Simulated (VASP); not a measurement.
```yaml
crystal:
  lattice:
    - [0.00000, 2.99978, 2.99978]
    - [2.99978, 0.00000, 2.99978]
    - [2.99978, 2.99978, 0.00000]
  atoms:
    - { symbol: Hg, position: [0.00000, 0.00000, 0.00000] }
    - { symbol: S, position: [0.25000, 0.25000, 0.25000] }
```

Calculation: PBE GGA, VASP's PBE PAW potentials (set 64) (plane waves; VASP). Settings: 480 eV cut-off, 10×10×10 Γ-centred mesh, first-order Methfessel-Paxton smearing of 0.10 eV, potentials Hg S.

Each relaxation starts from this cell; other phases were not tried.

Task: The cell is relaxed at 1 GPa. What happens?

Result: The volume per atom goes from 26.99 to 26.49 Å³ (-1.9 %), and the cell becomes a = 5.9621 Å, b = 5.9621 Å, c = 5.9621 Å, α = 90.00°, β = 90.00°, γ = 90.00°, space group F-43m.

Task: The cell is relaxed at 5 GPa. What happens?

Result: The volume per atom goes from 26.99 to 24.89 Å³ (-7.8 %), and the cell becomes a = b = c = 5.8397 Å, α = β = γ = 90.00°, space group F-43m.

Failed runs are left out, and for metals the shear rows, which the mesh's noise covers.

The compound is HgS in the zinc blende structure, metacinnabar; cinnabar is the stable form.
